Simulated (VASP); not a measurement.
# 1T-BiTeI monolayer and its bilayer, part 2 of 2

Aim: relax 1T-BiTeI monolayer, place its levels against the vacuum, then find how two sheets stack and bind.

VASP 6.6.1, plane waves and PAW; the level of theory is named at each step.

So far. Step 13 (A rigid stacking): Energy at zero smearing: -6.38834 eV.

## (14) Relaxing the bilayer

The lowest stacking relaxes at the monolayer's lattice.

File INCAR:

```
SYSTEM = BiTeI
PREC = Normal
ENCUT = 350
EDIFF = 1E-07
NELM = 120
ISMEAR = 0
SIGMA = 0.03
LREAL = .FALSE.
ALGO = Fast
GGA = MK
AGGAC = 0
LUSE_VDW = .TRUE.
PARAM1 = 0.1234
PARAM2 = 1
LASPH = .TRUE.
NBANDS = 24
LORBIT = 11
LWAVE = .FALSE.
LCHARG = .FALSE.
KPAR = 4
IBRION = 2
NSW = 70
ISIF = 2
EDIFFG = -0.004
POTIM = 0.8
MAXMIX = 40
IDIPOL = 3
LDIPOL = .TRUE.
DIPOL = 0.5 0.5 0.498
```

File POSCAR:

```
BiTeI
1.0
    4.3472621813      0.0000000000      0.0000000000
   -2.1736310906      3.7648394859      0.0000000000
    0.0000000000      0.0000000000     27.7476827416
Bi Te I
2 2 2
Direct
    0.0000000000      0.0000000000      0.3690217600
    0.0000000000      0.0000000000      0.6185504000
    0.3333333300      0.6666666700      0.3063318900
    0.3333333300      0.6666666700      0.5558605200
    0.6666666700      0.3333333300      0.4441394800
    0.6666666700      0.3333333300      0.6936681100
```

File KPOINTS:

```
Automatic mesh
0
Gamma
9 9 1
0 0 0
```

PAW data sets: Bi, Te and I (PBE family, release 64).

The run is started by

```bash
$ mpirun -np 4 vasp_std
```

Wall time 13 min (4 MPI ranks of Intel Xeon Platinum 8488C (Sapphire Rapids), shared host); peak memory 2.2 GiB.

Step by step:

| step | energy less that of the first step (eV) | largest force (eV/Å) |
| --- | --- | --- |
| 1 | 0.0000 | 0.0471 |
| 2 | -0.0001 | 0.0156 |
| 3 | -0.0001 | 0.0173 |
| 4 | -0.0002 | 0.0152 |
| 5 | -0.0003 | 0.0133 |
| 6 | -0.0005 | 0.0225 |
| 7 | -0.0005 | 0.0410 |
| 8 | -0.0006 | 0.0393 |
| 9 | -0.0007 | 0.0355 |
| 10 | -0.0008 | 0.0277 |
| 11 | -0.0009 | 0.0202 |
| 12 | -0.0010 | 0.0081 |
| 13 | -0.0010 | 0.0074 |
| 14 | -0.0010 | 0.0031 |

The atoms that moved most (Å):

| atom | dx | dy | dz | length |
| --- | --- | --- | --- | --- |
| Bi1 | 0.000 | 0.000 | -0.042 | 0.042 |
| I6 | 0.000 | 0.000 | 0.041 | 0.041 |
| Te3 | 0.000 | 0.000 | -0.040 | 0.040 |
| Bi2 | 0.000 | 0.000 | 0.039 | 0.039 |
| Te4 | 0.000 | 0.000 | 0.035 | 0.035 |
| I5 | 0.000 | 0.000 | -0.033 | 0.033 |

The relaxed structure:

```cif
data_structure
_symmetry_space_group_name_H-M 'P 1'
_symmetry_Int_Tables_number 1
_cell_length_a 4.3473
_cell_length_b 4.3473
_cell_length_c 27.7477
_cell_angle_alpha 90.000
_cell_angle_beta 90.000
_cell_angle_gamma 120.000
_cell_volume 454.14
loop_
_atom_site_label
_atom_site_type_symbol
_atom_site_fract_x
_atom_site_fract_y
_atom_site_fract_z
_atom_site_occupancy
Bi1 Bi 0.00000 0.00000 0.36750 1
Bi2 Bi 0.00000 0.00000 0.61996 1
Te3 Te 0.33333 0.66667 0.30488 1
Te4 Te 0.33333 0.66667 0.55712 1
I5 I 0.66667 0.33333 0.44296 1
I6 I 0.66667 0.33333 0.69515 1
```

Numbers from this step:

- electronic cycles: 143
- free energy (TOTEN): -6.398 eV
- Fermi energy: -0.7382 eV
- dipole moment: 0, 0, 0.07067 e·Å
- gap on the k-mesh: 1.228 eV
- least direct gap on the k-mesh: 1.428 eV

The run ended after 14 ionic steps, 0.001 eV below its first step, once the forces on the free atoms met EDIFFG = -0.004.

## (15) Levels and bands of the bilayer

The same static run as for one sheet shows what the neighbour does to the levels.

Edit INCAR of step 14 so:

```diff
@@ -3,3 +3,3 @@
 ENCUT = 350
-EDIFF = 1E-07
+EDIFF = 1E-06
 NELM = 120
@@ -20,8 +20,2 @@
 KPAR = 4
-IBRION = 2
-NSW = 70
-ISIF = 2
-EDIFFG = -0.004
-POTIM = 0.8
-MAXMIX = 40
 IDIPOL = 3
@@ -29 +23,4 @@
 DIPOL = 0.5 0.5 0.498
+LVHAR = .TRUE.
+LVACPOTAV = .TRUE.
+NEDOS = 1500
```

File POSCAR:

```
BiTeI
1.0
    4.3472621813      0.0000000000      0.0000000000
   -2.1736310906      3.7648394859      0.0000000000
    0.0000000000      0.0000000000     27.7476827416
Bi Te I
2 2 2
Direct
    0.0000000000      0.0000000000      0.3675043176
    0.0000000000      0.0000000000      0.6199591876
    0.3333333300      0.6666666700      0.3048787322
    0.3333333300      0.6666666700      0.5571240467
    0.6666666700      0.3333333300      0.4429553294
    0.6666666700      0.3333333300      0.6951505466
```

KPOINTS is that of step 14.

File KPOINTS_OPT:

```
Line mode
14
Line-mode
Reciprocal
  0.00000000   0.00000000   0.00000000 GAMMA
  0.50000000   0.00000000   0.00000000 M

  0.50000000   0.00000000   0.00000000 M
  0.33333333   0.33333333   0.00000000 K

  0.33333333   0.33333333   0.00000000 K
  0.00000000   0.00000000   0.00000000 GAMMA
```

The run is started by

```bash
$ mpirun -np 4 vasp_std
```

Wall time 90 s (4 MPI ranks); peak memory 2.1 GiB.

This step gave:

* electronic cycles: 16
* Fermi energy: -0.7378 eV
* least gap on mesh and path: 1.208 eV
* least direct gap on mesh and path: 1.395 eV
* dipole moment: 0, 0, 0.06990 e·Å
* vacuum levels: 5.157, 4.384 eV
* ionisation potentials of the upper and lower face: 6.013, 5.240 eV
* electron affinities of the upper and lower face: 4.805, 4.032 eV

Electronic bands along the path, in eV, zero at the valence-band top; v1 is the highest filled band, c1 the lowest empty one:

| point | v4 | v3 | v2 | v1 | c1 | c2 | c3 | c4 |
| --- | --- | --- | --- | --- | --- | --- | --- | --- |
| Γ | -0.85 | -0.43 | -0.43 | -0.22 | 1.21 | 1.60 | 1.76 | 1.76 |
| 0.46 of the way | -0.96 | -0.80 | -0.54 | -0.27 | 1.60 | 2.22 | 2.31 | 2.61 |
| M | -1.25 | -1.25 | -0.76 | -0.72 | 1.77 | 2.36 | 2.48 | 2.59 |
| 0.54 of the way | -1.30 | -1.16 | -0.90 | -0.55 | 2.24 | 2.43 | 2.66 | 2.99 |
| K | -1.19 | -1.17 | -1.04 | -0.59 | 2.13 | 2.64 | 2.96 | 3.04 |
| 0.54 of the way | -1.09 | -0.77 | -0.59 | -0.16 | 1.88 | 2.17 | 2.51 | 2.60 |
| Γ | -0.85 | -0.43 | -0.43 | -0.22 | 1.21 | 1.60 | 1.76 | 1.76 |

Of the projections kept (Bi, Te, I), the largest for each band there; the rest of the weight can lie on other orbitals:

| point | v4 | v3 | v2 | v1 | c1 | c2 | c3 | c4 |
| --- | --- | --- | --- | --- | --- | --- | --- | --- |
| Γ | Te 0.52 | Te 0.50 | Te 0.50 | Te 0.54 | Bi 0.66 | Bi 0.64 | Bi 0.68 | Bi 0.68 |
| M | I 0.57 | I 0.52 | I 0.58 | Te 0.45 | Bi 0.62 | Bi 0.55 | Bi 0.58 | Bi 0.60 |
| K | I 0.44 | I 0.64 | Te 0.44 | I 0.46 | Bi 0.57 | Bi 0.56 | Bi 0.52 | Bi 0.63 |
| Γ | Te 0.52 | Te 0.50 | Te 0.50 | Te 0.54 | Bi 0.66 | Bi 0.64 | Bi 0.68 | Bi 0.68 |

The planar average of the electrostatic potential oscillates, so the rows of the table below give means over windows of 1 Å about each position, cut where the curve ends. Its maxima inside the range that stand out by 2 % of the span (Å: eV): 9.3: -4.38, 11.3: -0.262, 13.9: 4.52, 16.4: -3.91, 18.3: 0.128, 27.2: 5.90. Its minima: 8.5: -10.7, 10.2: -9.00, 12.2: -10.3, 15.5: -10.3, 17.1: -8.56, 19.3: -9.86.

Zero at the Fermi level. Table of planar average of the electrostatic potential by height; means over each step:

| height (Å) | planar average of the electrostatic potential (eV) |
| --- | --- |
| 0 | 5.18 |
| 1 | 5.13 |
| 2 | 5.13 |
| 3 | 5.13 |
| 4 | 5.12 |
| 5 | 5.12 |
| 6 | 5.05 |
| 7 | 4.06 |
| 8 | -5.45 |
| 9 | -7.15 |
| 10 | -7.80 |
| 11 | -3.05 |
| 12 | -7.56 |
| 13 | -1.78 |
| 14 | 4.02 |
| 15 | -5.06 |
| 16 | -6.71 |
| 17 | -7.36 |
| 18 | -2.70 |
| 19 | -7.15 |
| 20 | -1.27 |
| 21 | 5.44 |
| 22 | 5.87 |
| 23 | 5.90 |
| 24 | 5.90 |
| 25 | 5.90 |
| 26 | 5.90 |
| 27 | 5.88 |

Density of states in the PAW spheres, an atom over height of the layer and energy from the Fermi level.

Ten even steps from '_' (0.00 states/eV) to '@' (1.35 states/eV), each cell a mean:
```
____________
______..____
..__..==..--
==..==%%--@@
**::%%**::@@
**::%%::::++
++::##::::++
::::--::--==
::====::++++
::++++::==--
..==--::--::
..--::..::..
..::::______
____________
____________
____________
____________
____________
____________
____________
____________
____________
```
Columns: height of the layer (Å) from 8.5 to 19.3 (not evenly spaced); rows upwards: energy from the Fermi level (eV) from -7.9 to 0.5.

The map of layer states is cut here 0.5 eV above the Fermi level, so it leaves out the states above that.

The vacuum level lies 6.01 eV above the highest filled level at the upper face; the two faces differ by 0.77 eV, the step that the slab's dipole of 0.070 e·Å makes.

VASP counts the dipole in electrons times Å, so a positive number points the physical dipole along −c.

The program found no field-free point at its default tolerance, but its printed level agrees with the flat part of the planar average.

## (16) Putting the energies together

This step: monolayer and bilayer, optB86b-vdW; plane waves and PAW (VASP 6.6.1).

This step runs nothing: it gathers the runs above.

Numbers from this step:

* polarisability per area of the slab or monolayer: 0.4886 Å
* gap with spin orbit: 0.7579 eV
* binding energy: -17.74 meV/Å²
* interlayer gap: 3.168 Å
* bilayer gap: 1.208 eV
* bilayer level below vacuum: 6.013 eV
* lattice a: 4.347 Å
* lattice b: 4.347 Å
* thickness: 3.824 Å
* monolayer gap: 1.602 eV
* ionisation potential at the upper face: 6.071 eV

VASP counts both for electrons: a positive EFIELD is a field along -c, and a positive dipole, in electrons times A, points along -c. Field, by row:

| EFIELD (eV/Å) | dipole along z of the monolayer (e Å) | energy change of the monolayer (eV) |
| --- | --- | --- |
| -0.1 | -0.02298 | 4.75e-4 |
| 0 | 0.03245 | 0 |
| 0.1 | 0.0881 | -0.006036 |

Rigid sheets, 3.1 Å apart. Stackings, by row:

| stacking | energy above the lowest (meV/Å²) |
| --- | --- |
| same orientation, shift 0.00 0.00 | 0 |
| turned by 180 degrees, shift 0.33 0.67 | 0.1788 |
| turned by 180 degrees, shift 0.67 0.33 | 0.5154 |
| same orientation, shift 0.67 0.33 | 0.9426 |
| same orientation, shift 0.33 0.67 | 28.2 |
| turned by 180 degrees, shift 0.00 0.00 | 28.67 |

The polarisability is the slope of the dipole against the field, as a volume for each unit of area.

## (17) Outcome

- lattice a: 4.35 Å
- monolayer gap: 1.60 eV
- gap with spin orbit: 0.758 eV
- binding energy: -17.7 meV/Å²
- interlayer gap: 3.17 Å
- bilayer gap: 1.21 eV
- polarisability per area of the slab or monolayer: 0.489 Å

The monolayer relaxes to a = 4.347 Å and has a gap of 1.60 eV (0.76 eV with spin-orbit coupling). The ionisation potential is 6.07 eV at the upper face and 5.71 eV at the lower. Of 6 rigid stackings the lowest has the upper sheet in the same orientation and shifted by (0.00, 0.00) in cell vectors, and the highest lies 28.7 meV/Å² above it. Relaxed, the sheets lie 3.17 Å apart and bind by 17.7 meV/Å². The next stacking lies close, and only the lowest was relaxed, so the order could change. The second sheet narrows the gap, to 1.21 eV. All runs are without spin polarisation. Both sheets point the same way up; pairs with like faces together were not tried. The bilayer keeps the monolayer's lattice, and only high-symmetry stackings were tried. Levels against the vacuum, binding and the bilayer's gap are without spin-orbit coupling. In so heavy a sheet spin-orbit coupling can invert the bands, so a like gap need not mean like states.

[Lines on the potential files, build, host, timing and source positions are cut from VASP's logs without a mark.]

[Logs are printed without paths, hosts, clocks, repeated set-up lines and the standing remarks that a program may print on its own settings, such as how far it seeks lower states.]

[Hosts, paths, dates, database ids (printed as entryN), source tags and the programs' standing remarks are cut or masked in the printed files.]

[Runs that stopped without an error message from VASP are left out.]

[In band tables of VASP the shares of atoms and orbitals are scaled to a sum of 1 inside the atoms' spheres.]
